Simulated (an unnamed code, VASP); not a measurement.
# Cross-check of K2SnTeCl2 between VASP and the unnamed code, part 2 of 2

One calculation is typed for both programs; each brings its own data sets. How far apart do they land? The cell is generated by rule, not measured, and may not be a known phase. The cell is taken from a series of runs on this material, whose earlier steps may have relaxed, scaled, displaced or heated it; both programs get it as it stands.

VASP 6.6.1 and the unnamed code.

So far: The starting structure; VASP: relaxation of cell and atoms, PBEsol.

The structure was built from a prototype and need not be the compound's stable phase.

**3. The unnamed code: relaxation of cell and atoms, PBEsol**

Level of this step: the unnamed code beside VASP: Kohn-Sham DFT, plane waves, PBEsol (unnamed code).

The unnamed code runs on its default PAW (the set named soft_2) files.

The same cell, functional and mesh now go to the unnamed code, which takes its cutoff from its data sets.

input.yaml reads:

```yaml
crystal:
  lattice:
    - [3.1247977111, 3.1247977111, 0.0]
    - [-3.1247977111, 3.1247977111, 0.0]
    - [3.1247977111, 0.0, 9.5877745561]
  atoms:
    - { symbol: Cl, position: [0.5024379442, 0.4975620558, 0.9913677595] }
    - { symbol: Cl, position: [0.827139037, 0.172860963, 0.3419655739] }
    - { symbol: K, position: [0.9918001831, 0.0081998169, 0.0129876715] }
    - { symbol: K, position: [0.3381211879, 0.6618788121, 0.3203456619] }
    - { symbol: Sn, position: [0.6551527157, 0.3448472843, 0.6666666667] }
    - { symbol: Te, position: [0.1794674953, 0.8205325047, 0.6666666667] }
kpoints:
  mp_grid: { grid: [8, 8, 8] }
hamiltonian:
  xc: pbesol
scf:
  occupations: { method: fixed }
output:
  forces: true
  stress: true
  eigenvalues: true
relax:
  adjacent_minimum: "off"
  f_tol: 0.002
  max_steps: 120
  cell: { stress_tol: 0.03 }
```

Launch:

```sh
$ dft run input.yaml --threads 8 --pin off --max-ram 14336MiB --backend cpu --events-out ev --progress --plain --runs-dir out
```

Numbers of over 12 decimals in the logs are rounded to 6 here.

What it wrote:

```text
Engine: dft, x86_64-unknown-linux-gnu
Pseudopotentials: kind: paw
Pseudopotential: Cl, paw, valence charge 7, recommended cutoff 420 eV (normal), Cl.paw
Pseudopotential: K, paw, valence charge 9, recommended cutoff 420 eV (normal), K.paw
Pseudopotential: Sn, paw, valence charge 14, recommended cutoff 420 eV (normal), Sn.paw
Pseudopotential: Te, paw, valence charge 16, recommended cutoff 420 eV (normal), Te.paw
Functional definition: PBEsol
  exchange = pbesol_x
  correlation = pbesol_c
Crystal: 6 atoms, lattice volume = 187.237 Å³
Basis set: ecut = 420 eV, 3697 PW (Γ), exchange–correlation on 60×60×144 points (8 copies of the dense FFT grid, shifted against one another)
Bands: 38, of which v1, the nominal top of the filled ones, is band 31 counted from 1 (30 counted from 0)
Symmetry: 4 space group operations
Space group: Fmm2 (ITA 42), of the structure as read, at distance tolerance 5.7e-5 Å
k-points: 95 of 512 (time reversal used)
Non-local potential: Cl, projectors of the file, l = 0: 2, l = 1: 2, l = 2: 2
Non-local potential: K, projectors of the file, l = 0: 3, l = 1: 2, l = 2: 2
Non-local potential: Sn, projectors of the file, l = 0: 2, l = 1: 2, l = 2: 2, l = 3: 2
Non-local potential: Te, projectors of the file, l = 0: 2, l = 1: 2, l = 2: 2, l = 3: 2
PAW form: soft (Blöchl's): semilocal exchange-correlation on the pseudo side does not see the compensation charge
PAW frozen core: Cl, regenerated for the run's functional, and the local potential with it (the file was generated under x = pbe(κ = 0.804, μ = 0.219515), c = pbe(β = 0.066725))
PAW frozen core: K, regenerated for the run's functional, and the local potential with it (the file was generated under x = pbe(κ = 0.804, μ = 0.219515), c = pbe(β = 0.066725))
PAW frozen core: Sn, regenerated for the run's functional, and the local potential with it (the file was generated under x = pbe(κ = 0.804, μ = 0.219515), c = pbe(β = 0.066725))
PAW frozen core: Te, regenerated for the run's functional, and the local potential with it (the file was generated under x = pbe(κ = 0.804, μ = 0.219515), c = pbe(β = 0.066725))
PAW one-centre angular grid: Cl, 110 points (default); XC on 64 Gauss nodes
PAW one-centre angular grid: K, 110 points (default); XC on 64 Gauss nodes
PAW one-centre angular grid: Sn, 590 points (default); XC on 64 Gauss nodes
PAW one-centre angular grid: Te, 590 points (default); XC on 64 Gauss nodes
Initial density: superposition of atomic densities (neutral atoms: chi_scale 0, normalization atom), corrected by the library's trained network
Initial wavefunctions: pseudopotential atomic-orbital guess
Functional: x = pbesol(κ = 0.804, μ = 0.123457), c = pbesol(β = 0.046)
SCF iter   1: F=—  HF=-18012.702772 eV  |F-HF|=—  |Δ(HF+E_count)|=         —  Δρ=4.17e-3  dr2=8.85e-2  ethr=1.77e-3  ⟨swp⟩=5.1  Hψ=13799  notcnv=0  defer=411
preconditioner: auto → Resta (q_TF=auto, 2.269 Å⁻¹)  ε∞=2.9  [insulator: Δε(μ)=0.606 eV  Ē_g=12.002 eV  n_scr=42 (ndim 8)  ℏωp=16.7 eV  f_vac=0.077  ε∞_Penn≈2.9]
SCF iter   2: F=—  HF=-18012.677445 eV  |F-HF|=—  |Δ(HF+E_count)|=   2.53e-2  Δρ=1.49e-3  dr2=1.14e-2  ethr=1.43e-4  ⟨swp⟩=2.6  Hψ=5266  notcnv=0  defer=471
SCF iter   3: F=—  HF=-18012.673900 eV  |F-HF|=—  |Δ(HF+E_count)|=   3.55e-3  Δρ=4.77e-4  dr2=1.04e-3  ethr=1.83e-5  ⟨swp⟩=3.7  Hψ=5072  notcnv=0  defer=475
SCF iter   4: F=—  HF=-18012.673683 eV  |F-HF|=—  |Δ(HF+E_count)|=   2.17e-4  Δρ=1.33e-4  dr2=4.67e-5  ethr=1.68e-6  ⟨swp⟩=2.3  Hψ=4671  notcnv=0  defer=475
SCF iter   5: F=—  HF=-18012.673698 eV  |F-HF|=—  |Δ(HF+E_count)|=   1.53e-5  Δρ=4.50e-5  dr2=4.66e-6  ethr=7.53e-8  ⟨swp⟩=2.0  Hψ=6545  notcnv=0  defer=457
SCF iter   6: F=—  HF=-18012.673701 eV  |F-HF|=—  |Δ(HF+E_count)|=   2.91e-6  Δρ=9.12e-6  dr2=2.55e-7  ethr=7.51e-9  ⟨swp⟩=2.0  Hψ=6345  notcnv=0  defer=455
SCF iter   7: F=-18012.673701 eV  HF=-18012.673701 eV  |F-HF|=1.09e-8  |Δ(HF+E_count)|=   2.51e-7  Δρ=2.92e-6  dr2=1.85e-8  ethr=1.61e-10  ⟨swp⟩=14.9  Hψ=22836  notcnv=0
SCF 1 converged in 7 iterations: F = -18012.673701 eV  dr2 = 1.85e-8
  greatest PAW one-centre occupation: 0.998 electrons in one spin orbital (limit 2), on the Te atom at site 5 (counted from 0), in its partial waves of l = 2
relax step   1: F+E_penalty+E_count = -18012.67370123 eV  Δ(F+E_penalty+E_count) = +0.000e0 eV  max|allowed force component| = 2.233e-2 eV/Å  Δτ_max = 0.0000 Å  P = +0.113 GPa  Ω = 187.237 Å³  (7 SCF iters, dr2 threshold 1.00e-7 eV, accepted)
[...]
relax step   3: F+E_penalty+E_count = -18012.67532339 eV  Δ(F+E_penalty+E_count) = -5.672e-4 eV  max|allowed force component| = 1.199e-2 eV/Å  Δτ_max = 0.0263 Å  P = +0.001 GPa  Ω = 188.258 Å³  energy of the carried Pulay correction = -6.517e-5 eV  (5 SCF iters, dr2 threshold 5.09e-8 eV, accepted)
[...]
relax step   4: F+E_penalty+E_count = -18012.67540620 eV  Δ(F+E_penalty+E_count) = -8.281e-5 eV  max|allowed force component| = 3.310e-3 eV/Å  Δτ_max = 0.0080 Å  P = -0.003 GPa  Ω = 188.445 Å³  energy of the carried Pulay correction = -7.708e-5 eV  (5 SCF iters, dr2 threshold 8.99e-9 eV, accepted)
[...]
relax step   5: F+E_penalty+E_count = -18012.67541666 eV  Δ(F+E_penalty+E_count) = -1.046e-5 eV  max|allowed force component| = 5.455e-4 eV/Å  Δτ_max = 0.0013 Å  P = -0.002 GPa  Ω = 188.395 Å³  energy of the carried Pulay correction = -7.391e-5 eV  (5 SCF iters, dr2 threshold 6.85e-10 eV, accepted)
[...]
relax step   6: F+E_penalty+E_count = -18012.67549477 eV  Δ(F+E_penalty+E_count) = -7.811e-5 eV  max|allowed force component| = 5.435e-4 eV/Å  Δτ_max = 0.0000 Å  P = -0.002 GPa  Ω = 188.395 Å³  stress off target by 5.30e-3 GPa  SCF on the basis re-selected at this cell (its energy is not comparable with the rows above)  (5 SCF iters)
basis re-selected at this cell: Δ(F+E_penalty+E_count) = -7.811e-5 eV, ΔP = -0.000 GPa vs the last step (what re-selecting the basis moved, of the pressure what is left beyond the Pulay correction that the steps carried, after the strain that the cell walked since its last selection, with what the two solves' SCF thresholds leave and, on support functions, any second-order correction that the steps lacked; it is no m [...]
SCF converged after 5 iterations
Free energy (F): -18012.675495 eV
Harris-Foulkes:  -18012.675495 eV  (|F-HF|=7.28e-12)
Internal energy: -18012.675495 eV  (E = F + TS)
E sigma→0 (E₀):  -18012.675495 eV
Fermi energy:    5.904462 eV
--- Per-component energies (eV) ---
  E_band       = -668.891438
  E_kinetic    = 1196.723085
  E_local      = -4715.842078  (includes V_loc(G=0)·N_el)
  E_nonlocal   = -253.876886
  E_hartree    = 2329.639378
  E_xc         = -983.116402
  E_vxc        = -772.808790  (∫ρ·V_xc dr)
  E_paw        = -11453.338049  (= ΣΔE_a)
  E_vpaw       = -782.365523  (= ΣTr[D̂ρ^β])
  E_aug_tail   = -0.000010  (compensation charges beyond the density's cutoff)
  E_ewald      = -4133.896822
  E_core_change = 1.032289  (= ΣΔE_core)
  E_smearing   = -0.000000  (= −TS)
  E_closure    = 0.000000  (closes the sum)
  Σ components = -18012.675495   (vs F -18012.675495, Δ=0.00e0)
--- Forces (eV/Å), atoms counted from 1 ---
  atom   1  Cl     0.00035421     0.00000000    -0.00023990
  atom   2  Cl     0.00035421     0.00000000     0.00023990
  atom   3  K     -0.00045036    -0.00000000    -0.00054352
  atom   4  K     -0.00045036     0.00000000     0.00054352
  atom   5  Sn    -0.00023756     0.00000000    -0.00000000
  atom   6  Te     0.00042932     0.00000000     0.00000000
  max |Σ_I F_I| component: 5.33e-7 eV/Å
--- Stress (GPa, compression-positive) ---
       -0.003760       0.000000       0.000000
       -0.000000       0.002478       0.000000
        0.000000       0.000000      -0.005303
  P = ⅓ Tr σ = -0.0022 GPa (-0.022 kbar)
--- Band table (eV; the first three rows and the last of 95) ---
  k-point 0: bands = [... 27 lower, 2.2125, 3.3524, 3.3569, 3.7246, 7.9379, 8.2572, 8.7147, 9.0054, ... 3 higher]
  k-point 1: bands = [... 27 lower, 2.2337, 3.3500, 3.3546, 3.6791, 7.9008, 8.3776, 8.6647, 9.0873, ... 3 higher]
  k-point 2: bands = [... 27 lower, 2.2957, 3.3442, 3.3489, 3.5606, 7.8839, 8.5881, 8.6122, 9.2547, ... 3 higher]
  k-point 94: bands = [... 27 lower, 1.9914, 2.1423, 2.3504, 4.2266, 7.5040, 8.5920, 9.3861, 9.4414, ... 3 higher]
--- Relaxed structure (5 steps of the walk, 5 accepted, 1 SCFs on fresh bases) ---
  F+E_penalty+E_count = -18012.67549477 eV   max|allowed force component| = 5.435e-4 eV/Å   (the final SCF, on the basis selected at the relaxed cell)
  cell:  # Å, volume = 188.3953 Å³
    - [3.143056, 3.125382, -1.0403534953321379e-18]
    - [-3.143056, 3.125382, 1.0403534953321437e-18]
    - [3.143056, 0, 9.589256]
  atoms:
    - { symbol: Cl, position: [0.499481, 0.500519, 0.991948] }
    - { symbol: Cl, position: [0.824762, 0.175238, 0.341386] }
    - { symbol: K, position: [0.988124, 0.011876, 0.012955] }
    - { symbol: K, position: [0.334413, 0.665587, 0.320378] }
    - { symbol: Sn, position: [0.658205, 0.341795, 0.6666666667] }
    - { symbol: Te, position: [0.189133, 0.810867, 0.6666666667] }
```

It took 28 s on 8 threads of AMD EPYC 9R14 (Zen 4), shared host; peak memory 1.1 GiB.

**4. Side by side**

Known differences besides the potentials themselves: fixed occupations in the unnamed code, narrow Gaussian smearing in VASP; the data sets hold 62 valence electrons in the unnamed code (on its default PAW (the set named soft_2) files) and 52 in VASP; the cutoff is 420 eV in the unnamed code and 500 eV in VASP; the unnamed code makes its cores anew for this functional, VASP keeps those of its PBE data sets; the unnamed code adds a Pulay correction to the stress that steers its cell, VASP none. Total energies have different zeros and are not compared.

Both answers:

| quantity | unnamed code | VASP | difference |
| --- | --- | --- | --- |
| volume (Å³) | 188.40 | 188.48 | -0.04 % |
| edge a after relaxation, in the typed setting (Å) | 4.433 | 4.432 | +0.00 % |
| edge c after relaxation, in the typed setting (Å) | 10.091 | 10.095 | -0.04 % |

**5. Summary of results**

* difference in volume (relaxation of cell and atoms, PBEsol): -0.043 %

**Reading.** The difference in volume is -0.043 % (relaxation of cell and atoms, PBEsol), within the 1.2 % picked in this series as the mark of a large difference, as far as the stopping tolerances let one tell. The data sets hold unlike numbers of valence electrons (62 in the unnamed code and 52 in VASP), so part of the differences may come from the potentials. Such differences can come from data sets, numerical settings and the points named under the comparisons, not from the functional's error against experiment.

[Lines on the potential files, build, host, timing and source positions are cut from VASP's logs without a mark.]

[Logs are printed without paths, hosts, clocks, repeated set-up lines and the standing remarks that a program may print on its own settings, such as how far it seeks lower states.]

[Hosts, paths, dates, database ids (printed as entryN), source tags and the programs' standing remarks are cut or masked in the printed files.]

[VASP runs that did not converge can be left out without a line of their own.]
